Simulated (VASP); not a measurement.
VASP runs on NbO2 (space group P4_2/mnm) share one base input (LDA (Ceperley-Alder, Perdew-Zunger), plane waves, VASP's LDA PAW potentials (set 64)) and change the settings named in each case.

**INCAR**
```
NELM = 100
PREC = Accurate
ISIF = 2   # forces and stress, cell fixed
ISMEAR = 0   # Gaussian
LASPH = .TRUE.
ALGO = Normal
SIGMA = 0.136
EDIFF = 1E-6
LREAL = .FALSE.   # projection in real space or not
LMAXMIX = 4   # l cut-off of mixed one-centre charges
ENCUT = 400   # plane-wave cut-off (eV)
LCHARG = .FALSE.
LWAVE = .FALSE.
SYSTEM = NbO2
```

### KPOINTS
```
Regular mesh
0
G
  6 6 11
```

POSCAR:
```
NbO2
1.0
  4.9773300000   0.0000000000   0.0000000000
  0.0000000000   4.9773300000   0.0000000000
  0.0000000000   0.0000000000   2.9277700000
Nb O
2 4
direct
  0.5000000000   0.5000000000   0.5000000000
  0.0000000000   0.0000000000   0.0000000000
  0.7118300000   0.7118300000   0.0000000000
  0.2881700000   0.2881700000   0.0000000000
  0.7881700000   0.2118300000   0.5000000000
  0.2118300000   0.7881700000   0.5000000000
```

POTCAR, in this order: Nb_sv O (LDA.64 set). Program: vasp_std.

```tsv
change	E(σ→0) (eV/atom)	pressure (GPa)	−TS (eV)
base run	-10.1873	-19.47	-0.0265
GGA = PS, POTCAR Nb_sv O (PBE.64 set)	-9.7197	-15.13	-0.0262
GGA_COMPAT = .FALSE., LNONCOLLINEAR = .TRUE., LSORBIT = .TRUE., MAGMOM = 0.0 0.0 0.0 0.0 0.0 0.0 0.0 0.0 0.0 0.0 0.0 0.0 0.0 0.0 0.0 0.0 0.0 0.0, program vasp_ncl	-10.2159	-19.45	-0.0266
KPOINTS 1×1×2 Γ-centred mesh	-10.2789	-21.88	0.0000
LDAU = .TRUE., LDAUJ = 0 0, LDAUL = 2 -1, LDAUTYPE = 2, LDAUU = 5.0 0	-8.8923	-12.10	-0.0152
```
All runs are non-spin-polarised, apart from the spin-orbit run, which starts from zero moments. No magnetic order was tried, so the +U row is for a non-magnetic state, which need not be the lowest for d¹ Nb at that U. Energies of different potentials or functionals have different zeros. At this cut-off the stress carries a Pulay error, which pulls relaxed volumes low.

The structure comes from a computed database's NbO2 entry (P4_2/mnm); how it stands against other phases isn't given here. The cell was not relaxed at this level, and it may have been scaled.
